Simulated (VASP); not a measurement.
OSZICAR of a VASP run on In2Au (space group Fm-3m):

File OSZICAR:
```
       N       E                     dE             d eps       ncg     rms          rms(c)
DAV:   1     0.305191022531E+03    0.30519E+03   -0.15728E+04   886   0.186E+03
DAV:   2     0.165751700457E+02   -0.28862E+03   -0.28213E+03   916   0.439E+02
DAV:   3    -0.893250058493E+01   -0.25508E+02   -0.25124E+02  1088   0.153E+02
DAV:   4    -0.959683122528E+01   -0.66433E+00   -0.66299E+00  1034   0.265E+01
DAV:   5    -0.962859056312E+01   -0.31759E-01   -0.31752E-01  1374   0.483E+00    0.773E+00
DAV:   6    -0.908010398837E+01    0.54849E+00   -0.29464E+00   952   0.136E+01    0.456E+00
DAV:   7    -0.904296443401E+01    0.37140E-01   -0.16434E-01  1090   0.456E+00    0.258E+00
DAV:   8    -0.903059594284E+01    0.12368E-01   -0.45926E-02  1128   0.265E+00    0.259E-01
DAV:   9    -0.902943361761E+01    0.11623E-02   -0.78492E-03  1196   0.126E+00    0.229E-01
DAV:  10    -0.902959851170E+01   -0.16489E-03   -0.72591E-04  1022   0.294E-01    0.682E-02
DAV:  11    -0.902965532061E+01   -0.56809E-04   -0.51000E-05  1180   0.502E-02    0.190E-02
DAV:  12    -0.902966850100E+01   -0.13180E-04   -0.18009E-05   816   0.294E-02    0.694E-03
DAV:  13    -0.902966966724E+01   -0.11662E-05   -0.33169E-06   882   0.167E-02    0.300E-03
DAV:  14    -0.902966968017E+01   -0.12933E-07   -0.42946E-07   674   0.533E-03
   1 F= -.90296697E+01 E0= -.90290897E+01  d E =-.173980E-02
```

### Question
Which electronic solver shows in the log?

### Answer
It is blocked Davidson (ALGO = Normal, or the opening steps of other solvers). The INCAR had ALGO = Normal.

### Question
Can the final energy be trusted as converged?

### Answer
The run converged. It stopped with EDIFF = 1E-6, NELM = 100 (PBE GGA, plane waves, VASP's PBE PAW potentials (set 64)).

The structure comes from a computed database's In2Au entry (Fm-3m); how it stands against other phases isn't given here. The cell was not relaxed at this level. The electron count is odd and the run is not spin-polarised, which forces a metal.
